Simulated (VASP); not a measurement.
# K3SF (antiperovskite type (invented)) (R-3m) in VASP: single point with PBEsol

Aim: the single point of K3SF (antiperovskite type (invented)) with PBEsol.

Program: VASP 6.6.1. These are calculated values, not measurements. Logs are shortened: lines on timing, memory, paths and dates and some standing lists are left out, and cuts for length are marked.

## 1. The cell of the first run

The structure is trigonal, space group R-3m (No. 166). Conventional cell: a = 8.264 Å, b = 8.264 Å, c = 10.274 Å, α = 90.00°, β = 90.00°, γ = 120.00°. Within 5.4 Å of F (site symmetry -3m) lie 12 K at 4.13 to 4.17 Å and 8 S at 5.07 to 5.14 Å. Within 3.9 Å of S (site symmetry -3m) lie 6 K at 2.94 Å. K (site symmetry 2/m) has 2 S at 2.94 Å within 3.9 Å.

## 2. Single point, PBEsol (strain trig of +0.005)

Input file INCAR:

```
  ALGO = Normal
  EDIFF = 1E-6
  ENCUT = 520
  GGA = PS
  ISIF = 2
  ISMEAR = 0
  LASPH = True
  LCHARG = False
  LREAL = False
  LWAVE = False
  NBANDS = 28
  NELM = 60
  PREC = Accurate
  SIGMA = 0.01
```

Input file KPOINTS:

```
k-points
0
Gamma
  4 4 4
```

Input file POSCAR:

```
K3SF
1.0
    5.8732225740      0.0293661129      0.0293661129
    0.0293661129      5.8732225740      0.0293661129
    0.0293661129      0.0293661129      5.8732225740
F S K
1 1 3
Direct
    0.0000000000      0.0000000000      0.0000000000
    0.5000000000      0.5000000000      0.5000000000
    0.5000000000      0.5000000000      0.0000000000
    0.5000000000      0.0000000000      0.5000000000
    0.0000000000      0.5000000000      0.5000000000
```

Potentials or basis: VASP PAW PBE potentials, release 64 (F, S, K_sv).

Run with:

```
> cat potpaw_PBE.64/F/POTCAR potpaw_PBE.64/S/POTCAR potpaw_PBE.64/K_sv/POTCAR > POTCAR
> mpirun -np 1 vasp_std > vasp.out
```

OUTCAR:

```text
EDIFF = 1E-6
   ENCUT = 520
   GGA = PS
   ISIF = 2
   ISMEAR = 0
   LASPH = True
   LREAL = False
   NELM = 60
   PREC = Accurate

 ion  position               nearest neighbor table
   1  0.000  0.000  0.000-
   2  0.500  0.500  0.500-   3 2.94   3 2.94   5 2.94   4 2.94   4 2.94   5 2.94
   3  0.500  0.500  0.000-   2 2.94   2 2.94
   4  0.500  0.000  0.500-   2 2.94   2 2.94
   5  0.000  0.500  0.500-   2 2.94   2 2.94

  LATTYP: Found a trigonal (rhomboedric) cell.
 ALAT       =     5.8733694027
 COS(alpha) =     0.0100244988

  Lattice vectors:

 A1 = (   5.8732225740,   0.0293661129,   0.0293661129)
 A2 = (   0.0293661129,   5.8732225740,   0.0293661129)
 A3 = (   0.0293661129,   0.0293661129,   5.8732225740)

Analysis of symmetry for initial positions (statically):
=====================================================================
 Subroutine PRICEL returns:
 Original cell was already a primitive cell.

 Routine SETGRP: Setting up the symmetry group for a
 trigonal (rhombohedral) supercell.

 Subroutine GETGRP returns: Found 12 space group operations
 (whereof 12 operations were pure point group operations)
 out of a pool of 12 trial point group operations.

The static configuration has the point symmetry D_3d.

Analysis of symmetry for dynamics (positions and initial velocities):
=====================================================================
 Subroutine PRICEL returns:
 Original cell was already a primitive cell.

 Routine SETGRP: Setting up the symmetry group for a
 trigonal (rhombohedral) supercell.

 Subroutine GETGRP returns: Found 12 space group operations
 (whereof 12 operations were pure point group operations)
 out of a pool of 12 trial point group operations.

The dynamic configuration has the point symmetry D_3d.

 Subroutine INISYM returns: Found 12 space group operations
 (whereof 12 operations are pure point group operations),
 and found     1 'primitive' translations

----------------------------------------------------------------------------------------

                                     Primitive cell

  volume of cell :     202.5802

  direct lattice vectors                    reciprocal lattice vectors
     5.873222574  0.029366113  0.029366113     0.170272749 -0.000847128 -0.000847128
     0.029366113  5.873222574  0.029366113    -0.000847128  0.170272749 -0.000847128
     0.029366113  0.029366113  5.873222574    -0.000847128 -0.000847128  0.170272749

  length of vectors
     5.873369403  5.873369403  5.873369403     0.170276964  0.170276964  0.170276964

  position of ions in fractional coordinates (direct lattice)
     0.000000000  0.000000000  0.000000000
     0.500000000  0.500000000  0.500000000
     0.500000000  0.500000000  1.000000000
     0.500000000  1.000000000  0.500000000
     1.000000000  0.500000000  0.500000000

  ion indices of the primitive-cell ions
   primitive index   ion index
                 1           1
                 2           2
                 3           3
                 4           4
                 5           5

----------------------------------------------------------------------------------------

 KPOINTS: k-points

Automatic generation of k-mesh.
 Grid dimensions read from file:
 generate k-points for:    4    4    4

 Generating k-lattice:

  Cartesian coordinates                     Fractional coordinates (reciprocal lattice)
     0.042568187 -0.000211782 -0.000211782     0.250000000 -0.000000000 -0.000000000
    -0.000211782  0.042568187 -0.000211782    -0.000000000  0.250000000 -0.000000000
    -0.000211782 -0.000211782  0.042568187    -0.000000000 -0.000000000  0.250000000

  Length of vectors
     0.042569241  0.042569241  0.042569241

  Shift w.r.t. Gamma in fractional coordinates (k-lattice)
     0.000000000  0.000000000  0.000000000

 Subroutine IBZKPT returns following result:
 ===========================================

 Found     13 irreducible k-points:

 Following reciprocal coordinates:
            Coordinates               Weight
  0.000000  0.000000  0.000000      1.000000
  0.250000 -0.000000  0.000000      6.000000
  0.500000 -0.000000  0.000000      3.000000
  0.250000  0.250000 -0.000000      6.000000
  0.500000  0.250000 -0.000000     12.000000
 -0.250000  0.250000  0.000000      6.000000
  0.500000  0.500000 -0.000000      3.000000
  0.250000  0.250000  0.250000      2.000000
  0.500000  0.250000  0.250000      6.000000
 -0.250000  0.250000  0.250000      6.000000
  0.500000  0.500000  0.250000      6.000000
 -0.250000  0.500000  0.250000      6.000000
  0.500000  0.500000  0.500000      1.000000
   k-points           NKPTS =     13   k-points in BZ     NKDIM =     13   number of bands    NBANDS=     28
   number of dos      NEDOS =    301   number of ions     NIONS =      5
   total plane-waves  NPLWV = 110592
   dimension x,y,z NGX =    48 NGY =   48 NGZ =   48
   dimension x,y,z NGXF=    96 NGYF=   96 NGZF=   96
   ions per type =               1   1   3
   NGX,Y,Z   is equivalent  to a cutoff of  13.59, 13.59, 13.59 a.u.
   NGXF,Y,Z  is equivalent  to a cutoff of  27.17, 27.17, 27.17 a.u.
 SYSTEM =  unknown system
   PREC   = accura    normal or accurate (medium, high low for compatibility)
   ISTART =      0    job   : 0-new  1-cont  2-samecut
   ICHARG =      2    charge: 1-file 2-atom 10-const
   ISPIN  =      1    spin polarized calculation?
   LNONCOLLINEAR =      F non collinear calculations
   LSORBIT =      F    spin-orbit coupling
   LASPH  =      T    aspherical Exc in radial PAW
   ENCUT  =  520.0 eV  38.22 Ry    6.18 a.u.  10.92 10.92 10.92*2*pi/ulx,y,z
   NELM   =     60;   NELMIN=  2; NELMDL= -5     # of ELM steps
   EDIFF  = 0.1E-05   stopping-criterion for ELM
   LREAL  =      F    real-space projection
   EDIFFG = 0.1E-04   stopping-criterion for IOM
   NSW    =      0    number of steps for IOM
   IBRION =     -1    ionic relax: 0-MD 1-quasi-New 2-CG
   NFREE  =      0    steps in history (QN), initial steepest desc. (CG)
   ISIF   =      2    stress and relaxation
   ISYM   =      2    0-nonsym 1-usesym 2-fastsym
   POTIM  = 0.5000    time-step for ionic-motion
   TEBEG  =    0.0;   TEEND  =   0.0 temperature during run
   PSTRESS=    0.0 pullay stress
   NELECT =      40.0000    total number of electrons
   NUPDOWN=      -1.0000    fix difference up-down
   EMIN   =  10.00;   EMAX   =-10.00  energy-range for DOS
   EFERMI =   0.00;   METHOD = LEGACY
   ISMEAR =     0;   SIGMA  =   0.01  broadening in eV -4-tet -1-fermi 0-gaus
   EFERMI_NEDOS =   21; number of points for ismear=-14 and -15
   IALGO  =     38    algorithm
   IMIX   =      4    mixing-type and parameters
     AMIX     =   0.40;   BMIX     =  1.00
     AMIX_MAG =   1.60;   BMIX_MAG =  1.00
  volume/ion in A,a.u.               =      40.52       273.42
  Fermi-wavevector in a.u.,A,eV,Ry     =   0.953299  1.801474 12.364692  0.908779
  Thomas-Fermi vector in A             =   2.081941
   LORBIT       =      0    0 simple, 1 ext, 2 COOP (PROOUT), +10 PAW based schemes
   GGA     = PS    functional components
   LHFCALC =     F    Hartree Fock is set to
   AEXX    =    0.0000 exact exchange contribution
   IVDW    =     0    specifies the selected vdW correction
   LEPSILON=     F    determine dielectric tensor
   LRPA    =     F    only Hartree local field effects (RPA)
 non-spin polarized calculation
 Gauss-broadening in eV      SIGMA  =   0.01
  energy-cutoff  :      520.00
  volume of cell :      202.58
 maximum number of plane-waves:      5487
 NGX is ok and might be reduce to    48
   NGX = 21   NGY = 21   NGZ = 21

 number of electron      39.9999990 magnetization

 Free energy of the ion-electron system (eV)
  ---------------------------------------------------
  ext. energy  EPLUGINS =         0.00000000
  ---------------------------------------------------
  free energy    TOTEN  =       -16.20278176 eV

  energy without entropy =      -16.20278176  energy(sigma->0) =      -16.20278176

 E-fermi :  -1.4084     XC(G=0):  -6.1519

 val. band max:       -1.4769923174   @ k =   0.0000   0.0000   0.0000
 cond. band min:       0.4773703123   @ k =   0.0000   0.0000   0.0000
 fundamental gap:      1.9543626297
 Fermi energy:        -1.4084043616

 k-point     1 :       0.0000    0.0000    0.0000
  band No.  band energies     occupation
      1     -30.9682      2.00000
      2     -30.9449      2.00000
      3     -30.9449      2.00000
      4     -20.4294      2.00000
      5     -14.6526      2.00000
      6     -14.6391      2.00000
[... 20 lines left out ...]
     27       5.5851      0.00000
     28       5.6636      0.00000

 k-point     2 :       0.2500   -0.0000    0.0000
  band No.  band energies     occupation
      1     -30.9652      2.00000
      2     -30.9478      2.00000
      3     -30.9449      2.00000
      4     -20.4294      2.00000
      5     -14.6405      2.00000
      6     -14.6296      2.00000
[... 20 lines left out ...]
     27       5.0680      0.00000
     28       5.6989      0.00000

 k-point     3 :       0.5000   -0.0000    0.0000
  band No.  band energies     occupation
      1     -30.9604      2.00000
      2     -30.9524      2.00000
      3     -30.9448      2.00000
      4     -20.4293      2.00000
      5     -14.6200      2.00000
      6     -14.6091      2.00000
[... 20 lines left out ...]
     27       5.0240      0.00000
     28       5.3792      0.00000

 k-point     4 :       0.2500    0.2500   -0.0000
  band No.  band energies     occupation
      1     -30.9627      2.00000
      2     -30.9484      2.00000
      3     -30.9466      2.00000
      4     -20.4293      2.00000
      5     -14.6656      2.00000
      6     -14.6196      2.00000
[... 20 lines left out ...]
     27       4.9075      0.00000
     28       5.3250      0.00000

 k-point     5 :       0.5000    0.2500   -0.0000
  band No.  band energies     occupation
      1     -30.9581      2.00000
      2     -30.9524      2.00000
      3     -30.9470      2.00000
      4     -20.4293      2.00000
      5     -14.6709      2.00000
      6     -14.6389      2.00000
[... 20 lines left out ...]
     27       4.5422      0.00000
     28       5.1066      0.00000

 k-point     6 :      -0.2500    0.2500    0.0000
  band No.  band energies     occupation
      1     -30.9624      2.00000
      2     -30.9489      2.00000
      3     -30.9464      2.00000
      4     -20.4293      2.00000
      5     -14.6555      2.00000
      6     -14.6218      2.00000
[... 20 lines left out ...]
     27       4.9296      0.00000
     28       5.2816      0.00000

 k-point     7 :       0.5000    0.5000   -0.0000
  band No.  band energies     occupation
      1     -30.9528      2.00000
      2     -30.9526      2.00000
      3     -30.9519      2.00000
      4     -20.4292      2.00000
      5     -14.7316      2.00000
      6     -14.6569      2.00000
[... 20 lines left out ...]
     27       4.7787      0.00000
     28       5.0779      0.00000

 k-point     8 :       0.2500    0.2500    0.2500
  band No.  band energies     occupation
      1     -30.9608      2.00000
      2     -30.9484      2.00000
      3     -30.9484      2.00000
      4     -20.4292      2.00000
      5     -14.7175      2.00000
      6     -14.6247      2.00000
[... 20 lines left out ...]
     27       5.0013      0.00000
     28       5.2406      0.00000

 k-point     9 :       0.5000    0.2500    0.2500
  band No.  band energies     occupation
      1     -30.9567      2.00000
      2     -30.9523      2.00000
      3     -30.9484      2.00000
      4     -20.4293      2.00000
      5     -14.7596      2.00000
      6     -14.6434      2.00000
[... 20 lines left out ...]
     27       4.7207      0.00000
     28       4.8398      0.00000

 k-point    10 :      -0.2500    0.2500    0.2500
  band No.  band energies     occupation
      1     -30.9602      2.00000
      2     -30.9490      2.00000
      3     -30.9484      2.00000
      4     -20.4293      2.00000
      5     -14.7075      2.00000
      6     -14.6287      2.00000
[... 20 lines left out ...]
     27       5.0381      0.00000
     28       5.1977      0.00000

 k-point    11 :       0.5000    0.5000    0.2500
  band No.  band energies     occupation
      1     -30.9531      2.00000
      2     -30.9522      2.00000
      3     -30.9519      2.00000
      4     -20.4293      2.00000
      5     -14.8232      2.00000
      6     -14.6575      2.00000
[... 20 lines left out ...]
     27       4.1625      0.00000
     28       5.2045      0.00000

 k-point    12 :      -0.2500    0.5000    0.2500
  band No.  band energies     occupation
      1     -30.9562      2.00000
      2     -30.9524      2.00000
      3     -30.9488      2.00000
      4     -20.4293      2.00000
      5     -14.7562      2.00000
      6     -14.6403      2.00000
[... 20 lines left out ...]
     27       4.7512      0.00000
     28       4.8405      0.00000

 k-point    13 :       0.5000    0.5000    0.5000
  band No.  band energies     occupation
      1     -30.9533      2.00000
      2     -30.9519      2.00000
      3     -30.9519      2.00000
      4     -20.4292      2.00000
      5     -14.8928      2.00000
      6     -14.6612      2.00000
[... 20 lines left out ...]
     27       3.9461      0.00000
     28       5.4527      0.00000

------------------------ aborting loop because EDIFF is reached ----------------------------------------

  FORCE on cell =-STRESS in cart. coord.  units (eV):
  Direction    XX          YY          ZZ          XY          YZ          ZX
  --------------------------------------------------------------------------------------
  -------------------------------------------------------------------------------------
  Total       -0.0079730     -0.0079730     -0.0079730     -0.0357699     -0.0357699     -0.0357699
  in kB       -0.0630571     -0.0630571     -0.0630571     -0.2828993     -0.2828993     -0.2828993
  external PRESSURE =      -0.0630571 kB  Pullay stress =       0.0000000 kB

 VOLUME and BASIS-vectors are now :
 -----------------------------------------------------------------------------
  energy-cutoff  :      520.00
  volume of cell :      202.58
      direct lattice vectors                 reciprocal lattice vectors
     5.873222574  0.029366113  0.029366113     0.170272749 -0.000847128 -0.000847128
     0.029366113  5.873222574  0.029366113    -0.000847128  0.170272749 -0.000847128
     0.029366113  0.029366113  5.873222574    -0.000847128 -0.000847128  0.170272749

 POSITION                                       TOTAL-FORCE (eV/Angst)
 -----------------------------------------------------------------------------------
      0.00000      0.00000      0.00000        -0.000000      0.000000     -0.000000
      2.96598      2.96598      2.96598         0.000000     -0.000000      0.000000
      2.95129      2.95129      0.02937         0.000000     -0.000000     -0.000000
      2.95129      0.02937      2.95129        -0.000000     -0.000000     -0.000000
      0.02937      2.95129      2.95129        -0.000000      0.000000      0.000000
 -----------------------------------------------------------------------------------
    total drift:                                0.000000      0.000000     -0.000000

  FREE ENERGIE OF THE ION-ELECTRON SYSTEM (eV)
  ---------------------------------------------------
  free  energy   TOTEN  =       -16.2027817606 eV

  energy  without entropy=      -16.2027817606  energy(sigma->0) =      -16.20278176
```

Wall time 95 s (1 thread of AMD EPYC 7R43 (Zen 3), shared host); peak memory 0.3 GiB.

Results:

```yaml
Free_energy: -16.2028 eV
Pressure: 0.0 GPa
Band_gap_on_the_k_mesh: 1.95 eV, direct
```

Levels at points of the mesh, in eV from the valence-band top:
```tsv
k point	band 17	band 18	band 19	band 20	band 21	band 22	band 23	band 24
(0.00, 0.00, 0.00)	-0.77	-0.01	0.00	0.00	1.95	4.62	4.62	4.97
(0.50, 0.00, 0.00)	-0.76	-0.76	-0.09	-0.09	3.34	3.44	5.22	5.25
(0.50, 0.50, 0.00)	-0.77	-0.67	-0.66	-0.15	4.03	4.43	4.48	4.93
(0.50, 0.50, 0.50)	-0.89	-0.79	-0.79	-0.79	4.73	4.86	4.94	4.94
```

Caveat: the cell differs from its parent crystal (strain trig of +0.005); the PAW data sets were made with another functional, which shifts forces and pressure a little. A k mesh can miss the band edges.
